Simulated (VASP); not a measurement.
An input for Quantum ESPRESSO's pw.x (written as the equivalent of a VASP run, and not itself run):

```
&CONTROL
  calculation = 'scf'
  pseudo_dir = './pseudo'
  outdir = './out'
  tprnfor = .true.
  tstress = .true.
/
&SYSTEM
  ibrav = 0
  nat = 2
  ntyp = 1
  ecutwfc = 84
  occupations = 'smearing'
  smearing = 'fermi-dirac'
  degauss = 0.00735
  input_dft = 'pbe'
  noncolin = .true.
  lspinorb = .true.
/
&ELECTRONS
  conv_thr = 7.3e-08
  electron_maxstep = 100
/
ATOMIC_SPECIES
  As 74.922 As.upf
CELL_PARAMETERS angstrom
     1.8503750    1.0683150    3.6509950
    -1.8503750    1.0683150    3.6509950
     0.0000000   -2.1366290    3.6509950
ATOMIC_POSITIONS crystal
  As   0.2244300  0.2244300  0.2244300
  As   0.7755700  0.7755700  0.7755700
K_POINTS automatic
  9 9 9 0 0 0
```

### Question
Write the VASP files for the same calculation (PBE+SOC).

### Answer
Several could match; the one computed here: 
File POSCAR:
```
As
1
    1.8503750000     1.0683150000     3.6509950000
   -1.8503750000     1.0683150000     3.6509950000
    0.0000000000    -2.1366290000     3.6509950000
As
2
Direct
  0.2244300000   0.2244300000   0.2244300000
  0.7755700000   0.7755700000   0.7755700000
```

File KPOINTS:
```
Automatic mesh
0
Gamma
9 9 9
0 0 0
```

### INCAR
```
! general
SYSTEM        = As
PREC          = Accurate
ENCUT         = 300   ! plane-wave cut-off (eV)
LREAL         = F
LASPH         = T

! electronic loop
EDIFF         = 1E-6   ! SCF stop (eV)
NELM          = 100
ALGO          = Normal   ! blocked Davidson
LMAXMIX       = 4

! smearing
ISMEAR        = -1
SIGMA         = 0.1   ! width (eV)

! functional
GGA           = PE
GGA_COMPAT    = F

! spin
MAGMOM        = 0.0 0.0 0.0 0.0 0.0 0.0
LSORBIT       = T
LNONCOLLINEAR = T

! ions
ISIF          = 2   ! forces and stress, cell fixed

! output
LWAVE         = F
LCHARG        = F
LORBIT        = 11   ! lm-projected
```

POTCAR, in this order: As (PBE.64 set). Program: vasp_ncl.

Limits of the translation: the potentials are each code's own (VASP's PAW set, PseudoDojo norm-conserving files, fully relativistic, in pw.x), so ENCUT and ecutwfc are chosen apart and not converted; conv_thr bounds pw.x's estimated SCF error, while EDIFF bounds the energy change between steps.

The structure comes from a computed database's As entry; how it stands against other phases isn't given here. The cell was not relaxed at this level. The run is one of a series of settings (GGA_COMPAT = .FALSE., LNONCOLLINEAR = .TRUE., LSORBIT = .TRUE., MAGMOM = 0.0 0.0 0.0 0.0 0.0 0.0, program vasp_ncl against the base run), some of them coarse on purpose.
